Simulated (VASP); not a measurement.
# KAuF3 (P1) in VASP: single point with r2SCAN

Aim: the single point of KAuF3 with r2SCAN.

Everything below comes from runs of VASP 6.6.1. Logs are shortened: lines on timing, memory, paths and dates and some standing lists are left out, and cuts for length are marked.

### 1 The cell of the first run

The typed cell holds 10 atoms: a = 5.773 Å, b = 5.835 Å, c = 5.808 Å, α = 117.53°, β = 117.56°, γ = 94.65°.

### 2 Single point, r2SCAN

The input, POSCAR:

```
KAuF3
1.0
   -3.0200637200      2.9846000300      3.9116510800
    3.0315515400     -3.0326591500      3.9570028000
    3.0055990500      3.0181944900     -3.9482532100
F Au K
6 2 2
Direct
    0.7270650000      0.2172030000      0.9326590000
    0.2582960000      0.2661540000      0.5118660000
    0.2711300000      0.8029000000      0.0408340000
    0.7820510000      0.7387140000      0.5013460000
    0.7414840000      0.2308930000      0.4934500000
    0.2603550000      0.7491910000      0.4767060000
    0.4638560000      0.9764920000      0.4908360000
    0.0146990000      0.4874180000      0.5006490000
    0.2210660000      0.2502730000      0.9865370000
    0.7301710000      0.7736720000      0.0293820000
```

The input, INCAR.step1:

```
ALGO     = Normal         # electronic algorithm
EDIFF    = 1E-5           # SCF threshold, eV
ENCUT    = 660            # plane-wave cutoff, eV
GGA      = PE             # functional
GGA_COMPAT= F            
ISMEAR   = -1             # smearing method
LASPH    = T              # aspherical terms in the spheres
LCHARG   = F              # write CHGCAR
LREAL    = F              # projectors in reciprocal space
LWAVE    = T              # write WAVECAR
NBANDS   = 52             # bands
NELM     = 120            # most SCF steps
PREC     = Accurate       # precision mode
SIGMA    = 0.1            # smearing width, eV
```

The input, INCAR.step2:

```
ALGO     = Normal         # electronic algorithm
EDIFF    = 1E-6           # SCF threshold, eV
ENCUT    = 660            # plane-wave cutoff, eV
GGA_COMPAT= F            
ISIF     = 2              # what is computed and relaxed
ISMEAR   = -1             # smearing method
ISTART   = 1            
LASPH    = T              # aspherical terms in the spheres
LCHARG   = F              # write CHGCAR
LMIXTAU  = T            
LREAL    = F              # projectors in reciprocal space
LWAVE    = F              # write WAVECAR
METAGGA  = R2SCAN         # meta-GGA
NBANDS   = 52             # bands
NELM     = 120            # most SCF steps
PREC     = Accurate       # precision mode
SIGMA    = 0.1            # smearing width, eV
```

The input, KPOINTS:

```
Automatic mesh
0
Gamma
  4 4 4
  0 0.5 0
```

Potentials or basis: VASP PAW PBE potentials, release 64 (F, Au, K_sv).

Started as:

```console
> cat potpaw_PBE.64/F/POTCAR potpaw_PBE.64/Au/POTCAR potpaw_PBE.64/K_sv/POTCAR > POTCAR
> cp INCAR.step1 INCAR
> mpirun -np 1 vasp_std > vasp.out
> cp INCAR.step2 INCAR
> mpirun -np 1 vasp_std > vasp.out
```

OUTCAR:

```text
EDIFF = 1E-6
   ENCUT = 660
   ISIF = 2
   ISMEAR = -1
   ISTART = 1
   LASPH = T
   LREAL = F
   METAGGA = R2SCAN
   NELM = 120
   PREC = Accurate

 ion  position               nearest neighbor table
   1  0.727  0.217  0.933-   7 1.89   8 2.41   9 2.70
   2  0.258  0.266  0.512-   8 1.98   7 2.13  10 2.85
   3  0.271  0.803  0.041-   7 1.94   8 2.31  10 2.70   9 2.79
   4  0.782  0.739  0.501-   8 2.07   7 2.39  10 2.72   9 2.77
   5  0.741  0.231  0.493-   8 2.06   7 2.08  10 2.75
   6  0.260  0.749  0.477-   7 1.64   8 2.10
   7  0.464  0.976  0.491-   6 1.64   1 1.89   3 1.94   5 2.08   2 2.13   4 2.39  10 3.48   9 3.50
                            10 3.50   9 3.56  10 3.58   9 3.59
   8  0.015  0.487  0.501-   2 1.98   5 2.06   4 2.07   6 2.10   3 2.31   1 2.41  10 3.42  10 3.42
                             9 3.46   9 3.47  10 3.67   9 3.69
   9  0.221  0.250  0.987-   1 2.70   4 2.77   3 2.79   8 3.46   8 3.47   7 3.50   7 3.56   7 3.59
                             8 3.69
  10  0.730  0.774  0.029-   3 2.70   4 2.72   5 2.75   2 2.85   8 3.42   8 3.42   7 3.48   7 3.50
                             7 3.58   8 3.67

  LATTYP: Found a triclinic cell.
 ALAT       =    15.6776382172
 B/A-ratio  =     0.3721750798
 C/A-ratio  =     0.5417366445
 COS(alpha) =     0.0002561371
 COS(beta)  =     0.2695104457
 COS(gamma) =     0.9454198994

  Lattice vectors:

 A1 = (   6.0775677500, -12.0681128200,   7.9506077300)
 A2 = (   3.0315515400,  -3.0326591500,   3.9570028000)
 A3 = (  -6.0226859200,  -5.9883298600,   0.0278525400)

Analysis of symmetry for initial positions (statically):
=====================================================================
 Subroutine PRICEL returns:
 Original cell was already a primitive cell.

 Routine SETGRP: Setting up the symmetry group for a
 triclinic supercell.

 Subroutine GETGRP returns: Found  1 space group operations
 (whereof  1 operations were pure point group operations)
 out of a pool of  2 trial point group operations.

The static configuration has the point symmetry C_1 .

Analysis of symmetry for dynamics (positions and initial velocities):
=====================================================================
 Subroutine PRICEL returns:
 Original cell was already a primitive cell.

 Routine SETGRP: Setting up the symmetry group for a
 triclinic supercell.

 Subroutine GETGRP returns: Found  1 space group operations
 (whereof  1 operations were pure point group operations)
 out of a pool of  2 trial point group operations.

The dynamic configuration has the point symmetry C_1 .

 Subroutine INISYM returns: Found  1 space group operations
 (whereof  1 operations are pure point group operations),
 and found     1 'primitive' translations

----------------------------------------------------------------------------------------

                                     Primitive cell

  volume of cell :     142.5727

  direct lattice vectors                    reciprocal lattice vectors
    -3.020063720  2.984600030  3.911651080     0.000215344  0.167370739  0.128108471
     3.031551540 -3.032659150  3.957002800     0.165460019  0.001172185  0.126852137
     3.005599050  3.018194490 -3.948253210     0.166040037  0.166993918  0.000777534

  length of vectors
     5.773182518  5.834826254  5.807910729     0.210771894  0.208494260  0.235492817

  position of ions in fractional coordinates (direct lattice)
     0.727065000  0.217203000  0.932659000
     0.258296000  0.266154000  0.511866000
     0.271130000  0.802900000  0.040834000
     0.782051000  0.738714000  0.501346000
     0.741484000  0.230893000  0.493450000
     0.260355000  0.749191000  0.476706000
     0.463856000  0.976492000  0.490836000
     0.014699000  0.487418000  0.500649000
     0.221066000  0.250273000  0.986537000
     0.730171000  0.773672000  0.029382000

  ion indices of the primitive-cell ions
   primitive index   ion index
                 1           1
                 2           2
                 3           3
                 4           4
                 5           5
                 6           6
                 7           7
                 8           8
                 9           9
                10          10

----------------------------------------------------------------------------------------

 KPOINTS: Automatic mesh

Automatic generation of k-mesh.
 Grid dimensions read from file:
 generate k-points for:    4    4    4

 Generating k-lattice:

  Cartesian coordinates                     Fractional coordinates (reciprocal lattice)
     0.000053836  0.041842685  0.032027118     0.250000000  0.000000000 -0.000000000
     0.041365005  0.000293046  0.031713034     0.000000000  0.250000000 -0.000000000
     0.041510009  0.041748479  0.000194383     0.000000000 -0.000000000  0.250000000

  Length of vectors
     0.052692973  0.052123565  0.058873204

  Shift w.r.t. Gamma in fractional coordinates (k-lattice)
     0.000000000  0.500000000  0.000000000

 Subroutine IBZKPT returns following result:
 ===========================================

 Found     32 irreducible k-points:

 Following reciprocal coordinates:
            Coordinates               Weight
  0.000000  0.125000  0.000000      2.000000
  0.250000  0.125000  0.000000      2.000000
  0.500000  0.125000 -0.000000      2.000000
 -0.250000  0.125000  0.000000      2.000000
  0.000000  0.375000  0.000000      2.000000
  0.250000  0.375000  0.000000      2.000000
[... 16 lines left out ...]
  0.500000 -0.125000  0.250000      2.000000
 -0.250000 -0.125000  0.250000      2.000000
 [... further k-points ...]
   k-points           NKPTS =     32   k-points in BZ     NKDIM =     32   number of bands    NBANDS=     52
   number of dos      NEDOS =    301   number of ions     NIONS =     10
   total plane-waves  NPLWV = 120000
   dimension x,y,z NGX =    48 NGY =   50 NGZ =   50
   dimension x,y,z NGXF=    96 NGYF=  100 NGZF=  100
   ions per type =               6   2   2
   NGX,Y,Z   is equivalent  to a cutoff of  13.82, 14.25, 14.31 a.u.
   NGXF,Y,Z  is equivalent  to a cutoff of  27.64, 28.49, 28.62 a.u.
 SYSTEM =  unknown system
   PREC   = accura    normal or accurate (medium, high low for compatibility)
   ISTART =      1    job   : 0-new  1-cont  2-samecut
   ICHARG =      0    charge: 1-file 2-atom 10-const
   ISPIN  =      1    spin polarized calculation?
   LNONCOLLINEAR =      F non collinear calculations
   LSORBIT =      F    spin-orbit coupling
   LASPH  =      T    aspherical Exc in radial PAW
   ENCUT  =  660.0 eV  48.51 Ry    6.96 a.u.  12.09 12.22 12.17*2*pi/ulx,y,z
   NELM   =    120;   NELMIN=  2; NELMDL=  0     # of ELM steps
   EDIFF  = 0.1E-05   stopping-criterion for ELM
   LREAL  =      F    real-space projection
   EDIFFG = 0.1E-04   stopping-criterion for IOM
   NSW    =      0    number of steps for IOM
   IBRION =     -1    ionic relax: 0-MD 1-quasi-New 2-CG
   NFREE  =      0    steps in history (QN), initial steepest desc. (CG)
   ISIF   =      2    stress and relaxation
   ISYM   =      2    0-nonsym 1-usesym 2-fastsym
   POTIM  = 0.5000    time-step for ionic-motion
   TEBEG  =    0.0;   TEEND  =   0.0 temperature during run
   PSTRESS=    0.0 pullay stress
   NELECT =      82.0000    total number of electrons
   NUPDOWN=      -1.0000    fix difference up-down
   EMIN   =  10.00;   EMAX   =-10.00  energy-range for DOS
   EFERMI =   0.00;   METHOD = LEGACY
   ISMEAR =    -1;   SIGMA  =   0.10  broadening in eV -4-tet -1-fermi 0-gaus
   EFERMI_NEDOS =   21; number of points for ismear=-14 and -15
   IALGO  =     38    algorithm
   IMIX   =      4    mixing-type and parameters
     AMIX     =   0.40;   BMIX     =  1.00
     AMIX_MAG =   1.60;   BMIX_MAG =  1.00
  volume/ion in A,a.u.               =      14.26        96.21
  Fermi-wavevector in a.u.,A,eV,Ry     =   1.361447  2.572761 25.218906  1.853537
  Thomas-Fermi vector in A             =   2.488022
   LORBIT       =      0    0 simple, 1 ext, 2 COOP (PROOUT), +10 PAW based schemes
   METAGGA = R2SCAN    functional components
   LHFCALC =     F    Hartree Fock is set to
   AEXX    =    0.0000 exact exchange contribution
   IVDW    =     0    specifies the selected vdW correction
   LEPSILON=     F    determine dielectric tensor
   LRPA    =     F    only Hartree local field effects (RPA)
 non-spin polarized calculation
  energy-cutoff  :      660.00
  volume of cell :      142.57
 maximum number of plane-waves:      5508
   NGX = 25   NGY = 25   NGZ = 25

 number of electron      82.0000001 magnetization

 Free energy of the ion-electron system (eV)
  ---------------------------------------------------
  ext. energy  EPLUGINS =         0.00000000
  ---------------------------------------------------
  free energy    TOTEN  =      -145.04040559 eV

  energy without entropy =     -145.02273603  energy(sigma->0) =     -145.03157081

 E-fermi :   4.1916     XC(G=0): -10.5601

 val. band max:        4.1103007936   @ k =  -0.2500  -0.1250   0.2500
 cond. band min:       4.4154550042   @ k =   0.5000   0.1250   0.5000
 fundamental gap:      0.3051542106
 Fermi energy:         4.1916351528

 k-point     1 :       0.0000    0.1250    0.0000
  band No.  band energies     occupation
      1     -28.1253      2.00000
      2     -28.0878      2.00000
      3     -25.0018      2.00000
      4     -22.7375      2.00000
      5     -22.4025      2.00000
      6     -22.3684      2.00000
[... 44 lines left out ...]
     51      11.9849      0.00000
     52      12.1172      0.00000

 k-point     2 :       0.2500    0.1250    0.0000
  band No.  band energies     occupation
      1     -28.1155      2.00000
      2     -28.0938      2.00000
      3     -24.9975      2.00000
      4     -22.7225      2.00000
      5     -22.4237      2.00000
      6     -22.3679      2.00000
[... 44 lines left out ...]
     51      11.7858      0.00000
     52      11.9652      0.00000

 k-point     3 :       0.5000    0.1250   -0.0000
  band No.  band energies     occupation
      1     -28.1086      2.00000
      2     -28.0985      2.00000
      3     -24.9987      2.00000
      4     -22.7159      2.00000
      5     -22.4311      2.00000
      6     -22.3655      2.00000
[... 44 lines left out ...]
     51      11.5744      0.00000
     52      11.8179      0.00000
[... 1046 lines left out ...]
 k-point    23 :       0.5000   -0.1250    0.2500
  band No.  band energies     occupation
      1     -28.1085      2.00000
      2     -28.0984      2.00000
      3     -24.9969      2.00000
      4     -22.7277      2.00000
      5     -22.4110      2.00000
      6     -22.3723      2.00000
[... 44 lines left out ...]
     51      11.5962      0.00000
     52      12.0653      0.00000

 k-point    24 :      -0.2500   -0.1250    0.2500
  band No.  band energies     occupation
      1     -28.1193      2.00000
      2     -28.0914      2.00000
      3     -24.9964      2.00000
      4     -22.7368      2.00000
      5     -22.4055      2.00000
      6     -22.3715      2.00000
[... 44 lines left out ...]
     51      11.8058      0.00000
     52      12.0596      0.00000

 [... further k-points ...]

------------------------ aborting loop because EDIFF is reached ----------------------------------------

  FORCE on cell =-STRESS in cart. coord.  units (eV):
  Direction    XX          YY          ZZ          XY          YZ          ZX
  --------------------------------------------------------------------------------------
  -------------------------------------------------------------------------------------
  Total       19.6028985     19.6072872     43.6548850      0.9075930     -1.0204824      2.4492834
  in kB      220.2898683    220.3391859    490.5768836     10.1991823    -11.4677901     27.5241092
  external PRESSURE =     310.4019793 kB  Pullay stress =       0.0000000 kB

 VOLUME and BASIS-vectors are now :
 -----------------------------------------------------------------------------
  energy-cutoff  :      660.00
  volume of cell :      142.57
      direct lattice vectors                 reciprocal lattice vectors
    -3.020063720  2.984600030  3.911651080     0.000215344  0.167370739  0.128108471
     3.031551540 -3.032659150  3.957002800     0.165460019  0.001172185  0.126852137
     3.005599050  3.018194490 -3.948253210     0.166040037  0.166993918  0.000777534

 POSITION                                       TOTAL-FORCE (eV/Angst)
 -----------------------------------------------------------------------------------
      1.26588      4.32624      0.02112         2.252957      2.413306     -0.398974
      1.56525      1.50867      0.04256         0.996315     -0.752736      0.365002
      1.73793     -1.50246      4.07642        -0.859801     -1.241409     -0.373360
      1.38445      1.60700      4.00276        -0.292771      0.184382      0.070317
     -0.05625      3.00214      1.86581         0.253514     -0.083978     -2.355102
      2.91771     -0.05619      2.10081        -1.028667      0.283334    -15.361869
      3.03467     -0.09550      3.74048        -1.555749      0.080972     17.694211
      2.93799      0.07675      0.00952         0.593523     -1.107429      0.236835
      3.05622      2.87836     -2.04003        -0.072318      0.168084      0.015912
      0.22857     -0.07833      5.80159        -0.287004      0.055475      0.107028
 -----------------------------------------------------------------------------------
    total drift:                                0.001058     -0.000202     -0.000003

  FREE ENERGIE OF THE ION-ELECTRON SYSTEM (eV)
  ---------------------------------------------------
  free  energy   TOTEN  =      -145.0404055874 eV

  energy  without entropy=     -145.0227360306  energy(sigma->0) =     -145.03157081
```

It took 42 min on 1 thread of Intel Xeon 8259CL, shared host; peak memory 0.56 GiB.

Results:

```
Free energy            : -145.0404 eV
Pressure               : 31.0 GPa
Largest force          : 17.763 eV/Å
Band gap on the k mesh : 0.31 eV (least direct gap 0.65 eV)
```

Forces in eV/Å, atoms in the order of the input:
```
F     2.253   2.413  -0.399
F     0.996  -0.753   0.365
F    -0.860  -1.241  -0.373
F    -0.293   0.184   0.070
F     0.254  -0.084  -2.355
F    -1.029   0.283 -15.362
Au   -1.556   0.081  17.694
Au    0.594  -1.107   0.237
K    -0.072   0.168   0.016
K    -0.287   0.055   0.107
```

Caveat: the cell stands under pressure; the PAW data sets were made with another functional, which shifts forces and pressure a little; spin-orbit coupling is left out, which moves the levels of the heavy elements; a shifted mesh leaves out Γ, where band edges can lie.
